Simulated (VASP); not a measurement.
All values below come from PBE GGA, VASP's PBE PAW potentials (set 64) (plane waves; VASP).

The input files of a VASP run:

**KPOINTS**
```
Automatic mesh
0
Gamma
1 1 1
0 0 0
```

### POSCAR
```
CSi62
1
   10.9370747000     0.0000000000     0.0000000000
    0.0000000000    10.9370747000     0.0000000000
    0.0000000000     0.0000000000    10.9370747000
Si C
62 1
Direct
  0.5003172261   0.9990992434   0.9991979825
  0.6265081680   0.1236967645   0.1237985669
  0.7512201040   0.2486829907   0.9983663054
  0.8762066682   0.3733850857   0.1237827204
  0.7512287075   0.9983006850   0.2488178921
  0.8762130898   0.1237334784   0.3735763131
  0.0001114724   0.9997742838   0.9998442858
  0.1276979252   0.1240339023   0.1241169591
  0.2520286418   0.2512091042   0.0005558022
  0.3795343017   0.3732115202   0.1288183865
  0.5004869827   0.4993970940   0.0010223425
  0.6267347896   0.6202850828   0.1287922131
  0.7486899526   0.7478649066   0.0005689677
  0.8758443871   0.8722293959   0.1241517951
  0.2520582478   0.0004295032   0.2512729351
  0.3795670620   0.1286860811   0.3732332447
  0.5087926778   0.2511151942   0.2512048196
  0.7487549954   0.4910120462   0.2511796777
  0.8711725972   0.6202952474   0.3732468506
  0.5005297199   0.0009386261   0.4994688485
  0.6267246523   0.1287409688   0.6204138897
  0.7487528329   0.2511643336   0.4911752035
  0.8711709097   0.3732256694   0.6204628147
  0.7486842395   0.0004295075   0.7479093641
  0.8758556182   0.1240448862   0.8722709301
  0.0007947176   0.4995755507   0.9992016067
  0.1284503846   0.6225062473   0.1292392602
  0.2496617056   0.7502087324   0.0026513707
  0.3774250324   0.8714353254   0.1292703598
  0.0016271009   0.2487012264   0.2487984399
  0.1256319262   0.3743799769   0.3744796545
  0.2581447557   0.4990562909   0.2585901721
  0.3880873405   0.6118262317   0.4003648328
  0.5008484534   0.7416722409   0.2585765014
  0.6255086991   0.8742191098   0.3745178618
  0.0008061184   0.9990898540   0.4996967416
  0.1284571430   0.1291434662   0.6226106708
  0.2581769919   0.2584406782   0.4991321849
  0.3880795874   0.4002252098   0.6119030327
  0.5996337675   0.6117908034   0.6119271601
  0.7414158994   0.7416452212   0.4991717363
  0.8707520140   0.8714204938   0.6226166313
  0.2496833452   0.0025715884   0.7503507850
  0.3774081388   0.1291754716   0.8715571464
  0.5008384095   0.2584674145   0.7418247569
  0.6254848606   0.3743549939   0.8743448308
  0.7414016938   0.4990753226   0.7418684610
  0.8707696962   0.6225278127   0.8715605038
  0.9994102324   0.7478337783   0.2512915263
  0.1265501763   0.8733571740   0.3744804685
  0.9989485115   0.4994149858   0.4994825388
  0.1235457208   0.6255997901   0.6256787760
  0.2507680300   0.7491797009   0.5016806335
  0.3743059445   0.8764092636   0.6257041185
  0.9994150648   0.2511991653   0.7479119771
  0.1265450861   0.3743743842   0.8734320149
  0.2507474136   0.5015794119   0.7492286380
  0.3742970253   0.6256013597   0.8764317110
  0.4983012437   0.7491716022   0.7492331141
  0.6254929327   0.8733625562   0.8734293634
  0.9973387816   0.7502136746   0.7503590365
  0.1250584805   0.8748686655   0.8749467331
  0.4673546052   0.5325876237   0.5326185378
```

**INCAR**
```
! general
SYSTEM    =CSi62
PREC      =Normal
ENCUT     =400
LREAL     =Auto
LASPH     =T   ! aspherical one-centre terms
ISYM      =0
NELECT    =253.0

! electronic loop
EDIFF     =1E-6   ! SCF stop (eV)
NELM      =100   ! most electronic steps
NELMIN    =4
ALGO      =Fast

! smearing
ISMEAR    =0
SIGMA     =0.05   ! width (eV)

! functional
GGA       =PE   ! PBE

! spin
ISPIN     =2   ! spin-polarised
MAGMOM    =63*0.0476
NUPDOWN   =3

! output
LWAVE     =T
LCHARG    =F
LORBIT    =11   ! lm-projected

! other
LHYPERFINE=T
```

POTCAR, in this order: Si C (PBE.64 set). Program: vasp_gam. Read from the step before: WAVECAR.

The resulting files:

**OUTCAR**
```
 ion  position               nearest neighbor table
   1  0.500  0.999  0.999-   2 2.37  60 2.38  44 2.40  29 2.40
   2  0.627  0.124  0.124-  17 2.35   3 2.37   5 2.37   1 2.37
   3  0.751  0.249  0.998-   4 2.37   2 2.37  25 2.37  46 2.37
   4  0.876  0.373  0.124-  18 2.35   3 2.37  30 2.37  26 2.37
   5  0.751  0.998  0.249-   2 2.37   6 2.37  14 2.37  35 2.37
   6  0.876  0.124  0.374-  22 2.35  30 2.37   5 2.37  36 2.37
   7  0.000  1.000  1.000-  62 2.37  25 2.38  14 2.38   8 2.38
   8  0.128  0.124  0.124-   9 2.37  15 2.37  30 2.37   7 2.38
   9  0.252  0.251  0.001-   8 2.37  56 2.37  44 2.38  10 2.39
  10  0.380  0.373  0.129-  17 2.36  11 2.37  32 2.38   9 2.39
  11  0.500  0.499  0.001-  12 2.37  10 2.37  46 2.38  58 2.38
  12  0.627  0.620  0.129-  18 2.36  11 2.37  34 2.38  13 2.39
  13  0.749  0.748  0.001-  14 2.37  60 2.37  48 2.38  12 2.39
  14  0.876  0.872  0.124-  49 2.37  13 2.37   5 2.37   7 2.38
  15  0.252  0.000  0.251-   8 2.37  50 2.37  29 2.38  16 2.39
  16  0.380  0.129  0.373-  17 2.36  20 2.37  38 2.38  15 2.39
  17  0.509  0.251  0.251-   2 2.35  16 2.36  10 2.36
  18  0.749  0.491  0.251-   4 2.35  12 2.36  19 2.36
  19  0.871  0.620  0.373-  18 2.36  51 2.37  41 2.38  49 2.39
  20  0.501  0.001  0.499-  21 2.37  16 2.37  35 2.38  54 2.38
  21  0.627  0.129  0.620-  22 2.36  20 2.37  45 2.38  24 2.39
  22  0.749  0.251  0.491-   6 2.35  21 2.36  23 2.36
  23  0.871  0.373  0.620-  22 2.36  51 2.37  47 2.38  55 2.39
  24  0.749  0.000  0.748-  25 2.37  60 2.37  42 2.38  21 2.39
...
```

File OSZICAR:
```
       N       E                     dE             d eps       ncg     rms          rms(c)
DAV:   1    -0.329161899625E+03   -0.32916E+03   -0.27230E-05   776   0.120E-02    0.482E-03
RMM:   2    -0.329161898866E+03    0.75872E-06   -0.47128E-06   600   0.418E-03    0.191E-03
RMM:   3    -0.329161898797E+03    0.68954E-07   -0.23222E-06   511   0.236E-03    0.123E-03
RMM:   4    -0.329161898844E+03   -0.46733E-07   -0.41825E-07   405   0.120E-03
   1 F= -.32916190E+03 E0= -.32916186E+03  d E =-.761592E-04  mag=     3.0000
```

**OUTCAR**
```
------------------------ aborting loop because EDIFF is reached ----------------------------------------
  FORCE on cell =-STRESS in cart. coord.  units (eV):
  Direction    XX          YY          ZZ          XY          YZ          ZX
  --------------------------------------------------------------------------------------
  Total        2.2143475      2.2094318      2.2176367     -3.7325065      3.7123477     -3.7236893
  in kB        2.7117698      2.7057499      2.7157979     -4.5709621      4.5462749     -4.5601642
  external PRESSURE =       2.7111059 kB  Pullay stress =       0.0000000 kB
  volume of cell :     1308.29
      direct lattice vectors                 reciprocal lattice vectors
    10.937074700  0.000000000  0.000000000     0.091432127  0.000000000  0.000000000
     0.000000000 10.937074700  0.000000000     0.000000000  0.091432127  0.000000000
     0.000000000  0.000000000 10.937074700     0.000000000  0.000000000  0.091432127
 POSITION                                       TOTAL-FORCE (eV/Angst)
 -----------------------------------------------------------------------------------
      5.47201     10.92722     10.92830         0.004443      0.000495      0.003536
      6.85217      1.35288      1.35399         0.002090     -0.000329     -0.001326
      8.21615      2.71986     10.91921        -0.004619      0.002880      0.001632
      9.58314      4.08374      1.35382         0.002056     -0.003497     -0.001702
      8.21624     10.91849      2.72134        -0.008553      0.000012      0.009388
      9.58321      1.35328      4.08583         0.000647     -0.002440     -0.009183
      0.00122     10.93461     10.93537         0.010301     -0.011171     -0.009276
      1.39664      1.35657      1.35748        -0.006788     -0.002224     -0.000400
      2.75646      2.74749      0.00608         0.009919      0.011114      0.000864
      4.15100      4.08184      1.40890         0.002262      0.001382     -0.001504
      5.47386      5.46194      0.01118        -0.001163      0.001237      0.004598
      6.85465      6.78410      1.40861        -0.005770     -0.006260     -0.001814
      8.18848      8.17945      0.00622        -0.009203     -0.007047      0.000158
      9.57918      9.53964      1.35786         0.004066      0.005184     -0.004241
      2.75678      0.00470      2.74819         0.005045      0.004440      0.009603
      4.15135      1.40745      4.08208         0.002495     -0.001492      0.006971
      5.56470      2.74647      2.74745         0.004725      0.007621      0.003382
      8.18919      5.37024      2.74717        -0.004355     -0.000948      0.010213
      9.52808      6.78422      4.08223        -0.001877     -0.008410      0.002644
      5.47433      0.01027      5.46273        -0.003966      0.008438      0.003440
      6.85453      1.40805      6.78551        -0.004483     -0.005094     -0.002414
      8.18917      2.74700      5.37202        -0.003057      0.008697     -0.001886
      9.52806      4.08200      6.78605        -0.000584      0.002532     -0.004819
      8.18842      0.00470      8.17994        -0.007904      0.006788     -0.004217
      9.57930      1.35669      9.54009         0.000749     -0.004382      0.004691
      0.00869      5.46390     10.92834         0.001084     -0.004442     -0.000495
      1.40487      6.80840      1.41350         0.007173      0.000445      0.007991
      2.73057      8.20509      0.02900        -0.002099      0.004613      0.006900
      4.12793      9.53095      1.41384        -0.002671     -0.010927      0.001853
      0.01780      2.72006      2.72113        -0.001577      0.001491      0.002774
      1.37405      4.09462      4.09571        -0.004050     -0.001072     -0.000143
      2.82335      5.45822      2.82822         0.006183      0.006182      0.000856
      4.24454      6.69159      4.37882        -0.001976     -0.001091      0.004288
      5.47782      8.11172      2.82807        -0.001788     -0.003294     -0.000677
      6.84124      9.56140      4.09613         0.003495      0.003850     -0.004619
      0.00882     10.92712      5.46522        -0.002121     -0.001071     -0.003005
      1.40495      1.41245      6.80954         0.008966      0.007429     -0.000419
      2.82370      2.82659      5.45905         0.004682      0.001239      0.002955
      4.24446      4.37729      6.69243         0.002077      0.015106     -0.003370
      6.55824      6.69120      6.69269        -0.008102      0.000250     -0.000666
      8.10892      8.11143      5.45948         0.002293     -0.000872      0.003265
      9.52348      9.53079      6.80960        -0.006573     -0.009552     -0.002690
      2.73081      0.02813      8.20664        -0.002539      0.007903      0.000954
      4.12774      1.41280      9.53229        -0.002259      0.005640     -0.008013
      5.47771      2.82688      8.11339        -0.004167      0.001887     -0.007414
      6.84097      4.09435      9.56277         0.005860      0.001580      0.008377
      8.10877      5.45842      8.11387        -0.000486      0.005854     -0.004504
      9.52367      6.80863      9.53232        -0.010820     -0.001101     -0.006554
     10.93062      8.17911      2.74839         0.001629     -0.004922      0.009638
      1.38409      9.55197      4.09572         0.005803     -0.008756      0.000237
     10.92557      5.46214      5.46288        -0.003797     -0.000156      0.002315
      1.35123      6.84223      6.84310         0.006282     -0.000604     -0.003034
      2.74267      8.19383      5.48692         0.000824     -0.001443      0.003651
      4.09381      9.58535      6.84337         0.002899     -0.007875     -0.004713
     10.93068      2.74738      8.17997         0.001634      0.011915     -0.006194
      1.38403      4.09456      9.55279         0.005104      0.000892     -0.007340
      2.74244      5.48581      8.19437         0.002444      0.002441     -0.002251
      4.09371      6.84225      9.58560         0.003544     -0.002650     -0.005837
      5.44996      8.19375      8.19442        -0.001533     -0.002653     -0.002264
      6.84106      9.55203      9.55276         0.000273     -0.008537     -0.005742
     10.90797      8.20514      8.20673        -0.003716      0.003100      0.001752
      1.36777      9.56850      9.56936        -0.001075     -0.001793      0.001465
      5.11149      5.82495      5.82529         0.002627     -0.016533      0.002336
 -----------------------------------------------------------------------------------
    total drift:                                0.058572     -0.047867     -0.057981
  FREE ENERGIE OF THE ION-ELECTRON SYSTEM (eV)
  ---------------------------------------------------
  free  energy   TOTEN  =      -329.1618988442 eV

  energy  without entropy=     -329.1618226850  energy(sigma->0) =     -329.16186076

 total charge

# of ion       s       p       d       tot
------------------------------------------
    1        0.743   0.923   0.000   1.665
    2        0.740   0.942   0.000   1.682
    3        0.740   0.947   0.000   1.687
    4        0.740   0.942   0.000   1.682
    5        0.740   0.947   0.000   1.687
    6        0.740   0.942   0.000   1.682
    7        0.740   0.943   0.000   1.684
    8        0.738   0.946   0.000   1.685
    9        0.744   0.934   0.000   1.678
   10        0.741   0.934   0.000   1.675
   11        0.739   0.945   0.000   1.684
   12        0.741   0.934   0.000   1.675
   13        0.744   0.934   0.000   1.678
   14        0.738   0.946   0.000   1.685
   15        0.744   0.934   0.000   1.678
   16        0.741   0.934   0.000   1.675
   17        0.786   0.865   0.000   1.652
   18        0.786   0.865   0.000   1.652
   19        0.741   0.934   0.000   1.675
   20        0.739   0.945   0.000   1.684
   21        0.741   0.934   0.000   1.675
...
```
(Selected blocks of OUTCAR.)

At this cut-off the stress carries a Pulay error, which pulls relaxed volumes low. The cell is charged, with a uniform compensating background.  The supercell is sampled at Γ alone, which is coarse: total energies, pressure and levels can be off, energies of defects by several tenths of an eV.

The cell is a supercell with a defect, built from Si (diamond): C_Si-vac_Si (carbon on a silicon site next to a silicon vacancy), charge -1. NUPDOWN holds it in the high-spin quartet (3 μB). The lowest empty spin-down level (5.83 eV) lies below the highest filled spin-up level (5.89 eV), so this need not be the ground state; a doublet (1 μB) should be compared.
